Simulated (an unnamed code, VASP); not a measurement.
# NaBeF3 in VASP and in the unnamed code

```
Na Be F
1.0
     3.94715    0.00000    0.00000
     0.00000    3.94715    0.00000
     0.00000    0.00000    3.94715
Na Be F
1 1 3
Direct
  0.00000 0.00000 0.00000
  0.50000 0.50000 0.50000
  0.00000 0.50000 0.50000
  0.50000 0.00000 0.50000
  0.50000 0.50000 0.00000
```

Change from the starting cell: species swapped into the HoBRh3 type (Pm-3m, No. 221).

Alike in both runs: task relaxation of cell and atoms; functional PBE; k mesh 4 × 4 × 4; occupations gaussian, width 0.1 eV; no spin polarisation.

```csv
,VASP,unnamed code
version,VASP 6.6.1,unnamed code
potentials or method,"VASP PAW PBE potentials, release 64 (Na_pv, Be, F)","scalar-relativistic, plane waves, PAW"
plane-wave cutoff (eV),600,420
valence electrons in the cell,30,32
```

VASP gave:

```
gap on the k mesh at the Fermi level, each at its own relaxed structure (eV) : 7.51
relaxed volume (Å³/atom)                                                     : 9.03
relaxed cell length with the largest relative difference (Å)                 : 3.561
energy change over the relaxation (meV/atom)                                 : -221
```

Question: Estimate the unnamed code's values.

Answer: gap on the k mesh at the Fermi level, each at its own relaxed structure (eV): 7.47; relaxed volume (Å³/atom): 9.09; relaxed cell length with the largest relative difference (Å): 3.569; energy change over the relaxation (meV/atom): -212.

The two sets of potentials don't hold the same shells in valence.

Caveats: the volume moved by over 15 % (VASP). A k mesh can miss the band edges.

Cost of the runs:

- unnamed code: 6.3 s of wall time on 1 thread of an Arm Neoverse V2, started by `dft run input.yaml --threads 1 --pin off --max-ram 2048MiB --backend cpu --events-out ev --progress --plain --runs-dir out`.

Each time is that of a single run on a shared host, so it is rough. The unnamed code's time covers its whole relaxation, of 7 steps. The unnamed code was a development build.
